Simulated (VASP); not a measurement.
Data:

```
CELL_PARAMETERS angstrom
     -1.59356     1.59356     1.59356
      1.59356    -1.59356     1.59356
      1.59356     1.59356    -1.59356
ATOMIC_POSITIONS crystal
  W  0.00000 0.00000 0.00000
```

Computed with PBE GGA, VASP's PBE PAW potentials (set 64) (plane waves; VASP). Settings: 480 eV cut-off, 14×14×14 Γ-centred mesh, first-order Methfessel-Paxton smearing of 0.10 eV, potentials W_sv.

Stress in GPa, positive for a compressed cell; the cube axes lie along x, y and z, and the ions stay on their sites.

```json
[
 {"strain": "none", "σxx": "0.04", "σyy": "0.04", "σzz": "0.04"},
 {"strain": "εxx = +2.0 %, εyy = +2.0 %, εzz = +2.0 %", "σxx": "-16.11", "σyy": "-16.11", "σzz": "-16.11"},
 {"strain": "εxx = +1.5 %, εyy = +1.5 %, εzz = +1.5 %", "σxx": "-12.50", "σyy": "-12.50", "σzz": "-12.50"},
 {"strain": "εxx = +1.0 %, εzz = +1.0 %", "σxx": "-6.82", "σyy": "-3.89", "σzz": "-6.82"},
 {"strain": "εxx = -1.0 %, εyy = -1.0 %, εzz = -1.0 %", "σxx": "9.81", "σyy": "9.81", "σzz": "9.81"}
]
```

Q: Fit C11 and C12 to these rows, and predict the stress for εxx = -4.0 %, εyy = -4.0 %.

A: Least squares on Δσ_i = −C11 ε_i − C12 (ε_j + ε_k) over all components shown gives C11 = 476 GPa and C12 = 183 GPa, and so σxx, σyy, σzz = 26.41, 26.41, 14.69 GPa. The run gave 33.36, 33.36, 20.82 GPa; the difference holds the non-linear terms and numerical noise. Most rows fitted are stretched cells, which respond more softly than compressed ones, so the fitted constants are averages over these strains and lie below the zero-strain values.

Left out are shears, moved atoms, failed runs and, from the fit, strains over 2.5 %.

The compound is W in the bcc structure.
